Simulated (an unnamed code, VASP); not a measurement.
SiCF2 in VASP and in the unnamed code

```
C Si F
1.0
     3.15338    0.00000    0.00000
    -1.57669    2.73091    0.00000
     0.00000    0.00000   32.00000
C Si F
1 1 2
Direct
  0.33333 0.66667 0.50749
  0.66667 0.33333 0.48967
  0.33333 0.66667 0.55230
  0.66667 0.33333 0.43961
```

The cell was built by a generator and needn't be a form met in nature.

Alike in both runs: functional PBE; dispersion D3(BJ); k mesh 12 × 12 × 1; occupations gaussian, width 0.02 eV; no spin polarisation.

The unnamed code relaxed the structure, and its values are those at the end. VASP's run is a single point on that final structure, the one shown.

```csv
,VASP,unnamed code
version,VASP 6.6.1,unnamed code
potentials or method,"VASP PAW PBE potentials, release 64 (C, Si, F)","scalar-relativistic, plane waves, PAW"
plane-wave cutoff (eV),520,420
valence electrons in the cell,22,22
```

The unnamed code gave:

* gap on the k mesh at the Fermi level (eV): 1.94
* least direct gap on the mesh (eV): 1.94
* rms of the force components (eV/Å): 0.000

Question: What did VASP give for the same quantities?

Answer: gap on the k mesh at the Fermi level (eV): 1.93; least direct gap on the mesh (eV): 1.93; rms of the force components (eV/Å): 0.143.

One of these differences is far larger than is usual between the two programs; its cause wasn't traced.
